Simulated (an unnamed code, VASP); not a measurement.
# Cross-check of WS2 between VASP and the unnamed code, part 2 of 3

Aim: how closely do two programs agree when they are given the same cell, functional and k mesh? The cell is taken from a series of runs on this material, whose earlier steps may have relaxed, scaled, displaced or heated it; both programs get it as it stands.

VASP 6.6.1 and the unnamed code.

So far: Set-up; the unnamed code: zone-centre phonons, PBEsol, pair 1; VASP: zone-centre phonons, PBEsol, pair 1.

### Step 3. VASP: zone-centre phonons, PBEsol, pair 1 (continued)

Level of this step: PBEsol, no spin polarisation; plane waves and PAW (W, S) (VASP).

Numbers of over 12 decimals in the logs are rounded to 6 here.

Parts of OUTCAR (step 3):

```text
ion  position               nearest neighbor table
   1  0.333  0.667  0.333-   2 2.40   2 2.40   2 2.40   3 2.40   3 2.40   3 2.40
   2  0.667  0.333  0.386-   1 2.40   1 2.40   1 2.40
   3  0.667  0.333  0.281-   1 2.40   1 2.40   1 2.40

  LATTYP: Found a hexagonal cell.
 ALAT       =     3.1458467052
 C/A-ratio  =     9.5363833051

 Subroutine GETGRP returns: Found 12 space group operations
 (whereof  6 operations were pure point group operations)

The static configuration has the point symmetry C_3v.
 The point group associated with its full space group is D_3h.

 Found     19 irreducible k-points:

   k-points           NKPTS =     19   k-points in BZ     NKDIM =     19   number of bands    NBANDS=     15

   dimension x,y,z NGX =    28 NGY =   28 NGZ =  240
   dimension x,y,z NGXF=    56 NGYF=   56 NGZF=  480

   ENCUT  =  600.0 eV  44.10 Ry    6.64 a.u.   6.28  6.28 59.92*2*pi/ulx,y,z

   NELECT =      18.0000    total number of electrons

 k-points in reciprocal lattice and weights: Automatic mesh
   0.00000000  0.00000000  0.00000000       0.007
   0.08333333  0.00000000  0.00000000       0.042
   0.16666667  0.00000000  0.00000000       0.042
   0.25000000  0.00000000  0.00000000       0.042
   0.33333333  0.00000000  0.00000000       0.042
   0.41666667  0.00000000  0.00000000       0.042
   0.50000000  0.00000000  0.00000000       0.021
   0.08333333  0.08333333  0.00000000       0.042
   0.16666667  0.08333333  0.00000000       0.083
[...]
0.33333333  0.25000000  0.00000000       0.083
   0.33333333  0.33333333  0.00000000       0.014

 average (electrostatic) potential at core
       1 -48.6358       2 -94.7816       3 -94.7816

  Total       -0.1414295     -0.1414295     -0.0758101      0.0000000      0.0000000      0.0000000
  in kB       -0.8812997     -0.8812997     -0.4724009      0.0000000      0.0000000      0.0000000
  external PRESSURE =      -0.7450001 kB  Pullay stress =       0.0000000 kB

  energy-cutoff  :      600.00
  volume of cell :      257.11
      direct lattice vectors                 reciprocal lattice vectors
     3.145846705  0.000000000  0.000000000     0.317879444  0.183527782  0.000000000
    -1.572923353  2.724383163  0.000000000     0.000000000  0.367055565  0.000000000
     0.000000000  0.000000000 30.000000000     0.000000000  0.000000000  0.033333333

 POSITION                                       TOTAL-FORCE (eV/Angst)
 -----------------------------------------------------------------------------------
     -0.00000      1.81626     10.00000        -0.000000      0.000000     -0.000000
      1.57292      0.90813     11.56686         0.000000      0.000000     -0.021534
      1.57292      0.90813      8.43314         0.000000     -0.000000      0.021534
 -----------------------------------------------------------------------------------
    total drift:                                0.000000     -0.000000      0.000003

 Eigenvectors and eigenvalues of the dynamical matrix
 ----------------------------------------------------

   1 f  =   13.194438 THz    82.903098 2PiTHz  440.119071 cm-1    54.567786 meV
             X         Y         Z           dx          dy          dz
     -0.000000  1.816255 10.000000    -0.000000   -0.000000   -0.508517
      1.572923  0.908128 11.566865     0.000000    0.000000    0.608856
      1.572923  0.908128  8.433135     0.000000    0.000000    0.608856

   2 f  =   12.608263 THz    79.220054 2PiTHz  420.566390 cm-1    52.143563 meV
             X         Y         Z           dx          dy          dz
     -0.000000  1.816255 10.000000    -0.000000   -0.000000   -0.000000
      1.572923  0.908128 11.566865     0.000000    0.000000    0.707107
      1.572923  0.908128  8.433135     0.000000   -0.000000   -0.707107

   3 f  =   10.726845 THz    67.398756 2PiTHz  357.809041 cm-1    44.362647 meV
             X         Y         Z           dx          dy          dz
     -0.000000  1.816255 10.000000     0.508514    0.000006   -0.000000
      1.572923  0.908128 11.566865    -0.608857   -0.000007    0.000000
      1.572923  0.908128  8.433135    -0.608857   -0.000007   -0.000000

   4 f  =   10.726845 THz    67.398756 2PiTHz  357.809041 cm-1    44.362647 meV
             X         Y         Z           dx          dy          dz
     -0.000000  1.816255 10.000000     0.000006   -0.508514    0.000000
      1.572923  0.908128 11.566865    -0.000007    0.608857    0.000000
      1.572923  0.908128  8.433135    -0.000007    0.608857   -0.000000

   5 f  =    8.914009 THz    56.008368 2PiTHz  297.339323 cm-1    36.865361 meV
             X         Y         Z           dx          dy          dz
     -0.000000  1.816255 10.000000    -0.000000   -0.000000    0.000000
      1.572923  0.908128 11.566865    -0.707107   -0.000021   -0.000000
      1.572923  0.908128  8.433135     0.707107    0.000021    0.000000

   6 f  =    8.914009 THz    56.008368 2PiTHz  297.339323 cm-1    36.865361 meV
             X         Y         Z           dx          dy          dz
     -0.000000  1.816255 10.000000    -0.000000    0.000000   -0.000000
      1.572923  0.908128 11.566865    -0.000021    0.707107   -0.000000
      1.572923  0.908128  8.433135     0.000021   -0.707107    0.000000

   7 f/i=    0.000362 THz     0.002271 2PiTHz    0.012059 cm-1     0.001495 meV
             X         Y         Z           dx          dy          dz
     -0.000000  1.816255 10.000000    -0.852225    0.122993   -0.000000
      1.572923  0.908128 11.566865    -0.355886    0.051362   -0.000000
      1.572923  0.908128  8.433135    -0.355886    0.051362   -0.000000

   8 f/i=    0.000362 THz     0.002271 2PiTHz    0.012059 cm-1     0.001495 meV
             X         Y         Z           dx          dy          dz
     -0.000000  1.816255 10.000000    -0.122993   -0.852225    0.000000
      1.572923  0.908128 11.566865    -0.051362   -0.355886    0.000000
      1.572923  0.908128  8.433135    -0.051362   -0.355886    0.000000

   9 f/i=    0.000386 THz     0.002427 2PiTHz    0.012883 cm-1     0.001597 meV
             X         Y         Z           dx          dy          dz
     -0.000000  1.816255 10.000000     0.000000   -0.000000   -0.861052
      1.572923  0.908128 11.566865     0.000000   -0.000000   -0.359576
      1.572923  0.908128  8.433135     0.000000   -0.000000   -0.359576

 ELASTIC MODULI CONTR FROM IONIC RELAXATION (kBar)
 Direction    XX          YY          ZZ          XY          YZ          ZX
 --------------------------------------------------------------------------------
 XX        -103.7868    -76.8929   -240.1443     -0.0000     -0.0000     -0.0000
 YY         -76.8929   -103.7868   -240.1443     -0.0000     -0.0000     -0.0000
 ZZ        -240.1443   -240.1443   -638.3595     -0.0000     -0.0000     -0.0000
 XY          -0.0000     -0.0000     -0.0000    -13.4470      0.0000     -0.0000
 YZ          -0.0000     -0.0000     -0.0000      0.0000   -331.3582      0.0000
 ZX          -0.0000     -0.0000     -0.0000     -0.0000      0.0000   -280.6732
 --------------------------------------------------------------------------------
```

### Step 4. Differences

Known differences besides the potentials themselves: fixed occupations in the unnamed code, narrow Gaussian smearing in VASP; the unnamed code cuts the interaction across the vacuum, VASP repeats the sheet without a dipole correction; the data sets hold 26 valence electrons in the unnamed code (on its PAW soft_1 files) and 18 in VASP; the cutoff is 420 eV in the unnamed code and 600 eV in VASP; the unnamed code makes its cores anew for this functional, VASP keeps those of its PBE data sets. Total energies have different zeros and are not compared.

The two programs side by side:

```csv
quantity,unnamed code,VASP,difference
optical mode 1 to 2 (cm⁻¹),295.3,297.3,-0.68 %
optical mode 3 to 4 (cm⁻¹),355.6,357.8,-0.62 %
optical mode 5 (cm⁻¹),416.2,420.6,-1.03 %
optical mode 6 (cm⁻¹),437.9,440.1,-0.51 %
```

Modes are paired by rising frequency, not by their patterns, so a pair may set unlike modes beside each other; they are those without the splitting of longitudinal modes. Where the cell holds vacuum, a pressure given here is an average over it and none of the material.

### Step 5. VASP: zone-centre phonons, PBEsol, pair 2

Second derivatives magnify differences that forces hide, and they need a tight electronic threshold.

INCAR reads:

```
SYSTEM = WS2
PREC = Accurate
ENCUT = 600
EDIFF = 1E-08
NELM = 120
ISMEAR = 0
SIGMA = 0.01
LREAL = .FALSE.
ALGO = Normal
GGA = PS
NBANDS = 15
LASPH = .TRUE.
LORBIT = 11
LWAVE = .FALSE.
LCHARG = .FALSE.
ISIF = 2
IBRION = 8
GGA_COMPAT = .FALSE.
EFERMI = MIDGAP
NELMDL = -8
KPAR = 2
```

POSCAR reads:

```
WS2
1.0
    3.1773051722      0.0000000000      0.0000000000
   -1.5886525861      2.7243831631      0.0000000000
    0.0000000000      0.0000000000     30.0000000000
W S
1 2
Direct
    0.3329260469      0.6658520938      0.3333333333
    0.6668703098      0.3337406197      0.3853707294
    0.6668703098      0.3337406197      0.2812959371
```

KPOINTS reads:

```
Automatic mesh
0
Gamma
12 12 1
0 0 0
```

Potentials, in the order of the species: W and S (PBE family, release 64).

Started as:

```bash
mpirun -np 2 vasp_std
```

The log of the run:

```text
[banner, memory and clock lines left out]
running    2 mpi-ranks, on    1 nodes
[...]
[... a notice as in an earlier step ...]

 LDA part: xc-table for (Slater+PW92), standard interpolation
 POSCAR, INCAR and KPOINTS ok, starting setup
[...]
entering main loop
       N       E                     dE             d eps       ncg     rms          rms(c)
DAV:   1     0.145083392037E+03    0.14508E+03   -0.61777E+03  1290   0.950E+02
DAV:   2    -0.793488340680E+01   -0.15302E+03   -0.14168E+03  2247   0.169E+02
DAV:   3    -0.262880289433E+02   -0.18353E+02   -0.18209E+02  1851   0.734E+01
DAV:   4    -0.266603128757E+02   -0.37228E+00   -0.37057E+00  1692   0.131E+01
[...]
DAV:  28    -0.253046451613E+02   -0.50595E-07    0.59438E-10  1429   0.512E-05    0.336E-05
DAV:  29    -0.253046451855E+02   -0.24196E-07    0.67331E-10  1156   0.382E-05    0.139E-05
DAV:  30    -0.253046451903E+02   -0.47826E-08    0.80157E-10  1380   0.217E-05
   1 F= -.25304645E+02 E0= -.25304645E+02  d E =0.000000E+00
[...]
RMM:  16    -0.922776657731E-01    0.48250E-09   -0.17671E-07  2165   0.150E-04    0.225E-07
RMM:  17    -0.922776671307E-01   -0.13575E-08   -0.17534E-07  2051   0.150E-04    0.120E-07
RMM:  18    -0.922776666489E-01    0.48176E-09   -0.17499E-07  2089   0.150E-04    0.450E-08
 first order change of Fermi-energy   0.19677E-02
 force on displaced ion       2 direction 2 :   0.000 -10.768  -0.171
 Linear response progress:
  Degree of freedom:   6/  6
       N       E                     dE             d eps       ncg     rms          rms(c)
RMM:   1    -0.161438007089E+00   -0.16144E+00    0.17882E-02  3053   0.216E+00
RMM:   2    -0.157938712350E+00    0.34993E-02   -0.32499E-03  2115   0.430E-01    0.360E-01
RMM:   3    -0.157833687271E+00    0.10503E-03   -0.40702E-04  2188   0.127E-01    0.261E-01
RMM:   4    -0.157984979911E+00   -0.15129E-03   -0.28099E-04  2177   0.798E-02    0.463E-02
[...]
RMM:  15    -0.157978036053E+00   -0.20274E-06   -0.19598E-07  2628   0.238E-04    0.186E-05
RMM:  16    -0.157978056734E+00   -0.20682E-07   -0.93154E-08  2635   0.145E-04    0.209E-05
RMM:  17    -0.157978057625E+00   -0.89090E-09    0.90090E-08  2669   0.144E-04    0.105E-05
 first order change of Fermi-energy   0.14778E+01
 force on displaced ion       2 direction 3 :   0.000  -0.170 -18.756
 Linear response finished
```

Parts of OUTCAR (step 5):

```text
  Total       -0.9483011     -0.3176810     -0.0842640      0.0000000      0.0000000      0.0000000
  in kB       -5.8507085     -1.9599880     -0.5198813      0.0000000      0.0000000      0.0000000
  external PRESSURE =      -2.7768592 kB  Pullay stress =       0.0000000 kB

 POSITION                                       TOTAL-FORCE (eV/Angst)
 -----------------------------------------------------------------------------------
      0.00000      1.81404     10.00000         0.000000     -0.000837      0.000000
      1.58865      0.90924     11.56112        -0.000000      0.000419     -0.024273
      1.58865      0.90924      8.43888        -0.000000      0.000419      0.024273
 -----------------------------------------------------------------------------------
    total drift:                                0.000000      0.000066      0.000003

[... 2 further parts left out ...]
```

### Step 6. The unnamed code: zone-centre phonons, PBEsol, pair 2

The same cell, functional and mesh now go to the unnamed code, which takes its cutoff from its data sets.

The cell is taken from a series of runs on this material, whose earlier steps may have relaxed, scaled, displaced or heated it; both programs get it as it stands.

input.yaml reads:

```yaml
crystal:
  lattice:
    - [3.1773051722, 0.0, 0.0]
    - [-1.5886525861, 2.7243831631, 0.0]
    - [0.0, 0.0, 30.0]
  atoms:
    - { symbol: W, position: [0.3329260469, 0.6658520938, 0.3333333333] }
    - { symbol: S, position: [0.6668703099, 0.3337406197, 0.3853707295] }
    - { symbol: S, position: [0.6668703099, 0.3337406197, 0.2812959372] }
  periodic: [true, true, false]
kpoints:
  mp_grid: { grid: [12, 12, 1] }
hamiltonian:
  xc: pbesol
  pseudopotentials: { kind: paw, paw: { folder: soft_1 }, xc_functional: pbe }
scf:
  occupations: { method: fixed }
output:
  eigenvalues: true
phonons:
  method: dfpt
```

Started as:

```bash
dft run input.yaml --threads 4 --pin off --max-ram 16384MiB --backend cpu --events-out ev --progress --plain --runs-dir out
```

The log of the run:

```text
zone centre: on kpoints.mp_grid the ground state, and the responses unless they are solved on pairs of k-points, stand on 43 of the mesh's 144 k-points, reduced under 2 symmetry operations, with k and −k counted as one. Each operation leaves every solved displacement unchanged or reverses it
[...]
Crystal: 3 atoms, lattice volume = 259.686 Å³
[...]
k-point 2: bands = [... 9 lower, -8.2609, -8.0391, -7.1130, -6.1201, -3.3103, -3.0112, -2.9083, -2.0922]
  k-point 42: bands = [... 9 lower, -9.3193, -9.1450, -7.6564, -6.3387, -3.2821, -2.4572, -2.2930, -0.5191]
[...]
ASR residual: 7.748e-5 → 0.000e0 eV/Å²; symmetrization residual: 5.088e-6 eV/Å²
  ASR residual per site (eV/Å²): 2.17e-5 7.75e-5 7.75e-5
  Γ frequencies (cm⁻¹): 0.00 0.00 0.00 293.30 294.86 352.41 354.81 415.46 435.50
[...]
[key lines of the parts left out:]
SCF converged after 11 iterations
Free energy (F): -12030.065957 eV
Fermi energy:    -5.761355 eV
```

Wall time 36 s (4 threads of Arm Neoverse V2, shared host); peak memory 1 GiB.

### Step 7. Differences

What differs besides the data sets and the points named for the pairs above, as far as they apply: the data sets hold 26 valence electrons in the unnamed code (on its PAW soft_1 files) and 18 in VASP. Total energies have different zeros and are not compared.

Compared:

```csv
quantity,unnamed code,VASP,difference
optical mode 1 (cm⁻¹),293.3,295.2,-0.65 %
optical mode 2 (cm⁻¹),294.9,296.8,-0.66 %
optical mode 3 (cm⁻¹),352.4,354.5,-0.60 %
optical mode 4 (cm⁻¹),354.8,357.0,-0.61 %
optical mode 5 (cm⁻¹),415.5,419.7,-1.01 %
optical mode 6 (cm⁻¹),435.5,437.7,-0.50 %
```

Modes are paired by rising frequency, not by their patterns, so a pair may set unlike modes beside each other; they are those without the splitting of longitudinal modes. Where the cell holds vacuum, a pressure given here is an average over it and none of the material.

[end of part 2 of 3]

[Lines on the potential files, build, host, timing and source positions are cut from VASP's logs without a mark.]

[Logs are printed without paths, hosts, clocks, repeated set-up lines and the standing remarks that a program may print on its own settings, such as how far it seeks lower states.]

[Hosts, paths, dates, database ids (printed as entryN), source tags and the programs' standing remarks are cut or masked in the printed files.]

[VASP runs that did not converge can be left out without a line of their own.]
